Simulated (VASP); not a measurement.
Calculation: rev-vdW-DF2, VASP's PBE PAW potentials (set 64) (plane waves; VASP).

VASP input:

File POSCAR:
```
Mo
1
   -1.5750000000     1.5750000000     1.5750000000
    1.5750000000    -1.5750000000     1.5750000000
    1.5750000000     1.5750000000    -1.5750000000
Mo
1
Direct
  0.0000000000   0.0000000000   0.0000000000
```

**KPOINTS**
```
k-points along high-symmetry lines
15
Line-mode
Reciprocal
  0.000000   0.000000   0.000000 ! GAMMA
  0.500000  -0.500000   0.500000 ! H

  0.500000  -0.500000   0.500000 ! H
  0.000000   0.000000   0.500000 ! N

  0.000000   0.000000   0.500000 ! N
  0.000000   0.000000   0.000000 ! GAMMA

  0.000000   0.000000   0.000000 ! GAMMA
  0.250000   0.250000   0.250000 ! P

  0.250000   0.250000   0.250000 ! P
  0.500000  -0.500000   0.500000 ! H

  0.250000   0.250000   0.250000 ! P
  0.000000   0.000000   0.500000 ! N
```

INCAR:
```
SYSTEM = Mo
PREC = Accurate; ENCUT = 520; LREAL = .FALSE.
LASPH = .TRUE.; ICHARG = 11
EDIFF = 1E-7; NELM = 100; ALGO = Normal
LMAXMIX = 4
ISMEAR = 0; SIGMA = 0.05
GGA = MK; LUSE_VDW = .TRUE.; AGGAC = 0.0
PARAM1 = 0.1234568; PARAM2 = 0.7114; ZAB_VDW = -1.8867
LWAVE = .FALSE.; LCHARG = .FALSE.; LORBIT = 11
```

POTCAR, in this order: Mo_sv (PBE.64 set). Program: vasp_std. Read from the step before: CHGCAR.

The resulting files:

### OSZICAR
```
       N       E                     dE             d eps       ncg     rms          rms(c)
DAV:   1     0.930342227228E+02    0.93034E+02   -0.84867E+03  1980   0.131E+03
DAV:   2    -0.790123043742E+01   -0.10094E+03   -0.97225E+02  2172   0.338E+02
DAV:   3    -0.915147323527E+01   -0.12502E+01   -0.12347E+01  2199   0.377E+01
DAV:   4    -0.915490174747E+01   -0.34285E-02   -0.34282E-02  2176   0.237E+00
DAV:   5    -0.915492325935E+01   -0.21512E-04   -0.21512E-04  2298   0.178E-01
DAV:   6    -0.915492353485E+01   -0.27550E-06   -0.27385E-06  2190   0.180E-02
DAV:   7    -0.915492353954E+01   -0.46844E-08   -0.46012E-08  1968   0.192E-03
   1 F= -.91549235E+01 E0= -.91546811E+01  d E =-.484964E-03
```

OUTCAR:
```
 val. band max:       12.8575313361   @ k =   0.0000   0.0000   0.3929

 cond. band min:      12.9417475321   @ k =   0.0000   0.0000   0.2143



 k-point     1 :       0.0000    0.0000    0.0000
  band No.  band energies     occupation
      1     -48.7350      2.00000
      2     -22.0216      2.00000
      3     -22.0216      2.00000
      4     -22.0216      2.00000
      5       5.2921      2.00000
      6      11.1253      2.00000
      7      11.1253      2.00000
      8      11.1253      2.00000
      9      14.1575      0.00000
     10      14.1575      0.00000
     11      27.3879      0.00000

 k-point     2 :       0.0357   -0.0357    0.0357
  band No.  band energies     occupation
      1     -48.7285      2.00000
      2     -22.0478      2.00000
      3     -22.0332      2.00000
      4     -22.0332      2.00000
      5       5.4063      2.00000
      6      11.1179      2.00000
      7      11.1179      2.00000
      8      11.1750      2.00000
      9      14.0058      0.00000
     10      14.2101      0.00000
     11      27.5202      0.00000

 k-point     3 :       0.0714   -0.0714    0.0714
  band No.  band energies     occupation
      1     -48.7094      2.00000
      2     -22.1227      2.00000
      3     -22.0677      2.00000
      4     -22.0677      2.00000
      5       5.7389      2.00000
      6      11.1042      2.00000
      7      11.1042      2.00000
      8      11.3230      2.00000
      9      13.5799      0.00000
     10      14.3627      0.00000
     11      27.8905      0.00000

 k-point     4 :       0.1071   -0.1071    0.1071
  band No.  band energies     occupation
      1     -48.6791      2.00000
      2     -22.2361      2.00000
      3     -22.1235      2.00000
      4     -22.1235      2.00000
      5       6.2603      2.00000
      6      11.1081      2.00000
      7      11.1081      2.00000
      8      11.5667      2.00000
      9      12.9514      0.10356
     10      14.5993      0.00000
...
```

The density is held fixed in this step, so its total energy and stress have no physical meaning.

The crystal is Mo in the bcc structure, a metal: the "val. band max" and "cond. band min" in the log are only the levels just below and above the Fermi level on this path, not the edges of a gap. The cell was not relaxed at this level.
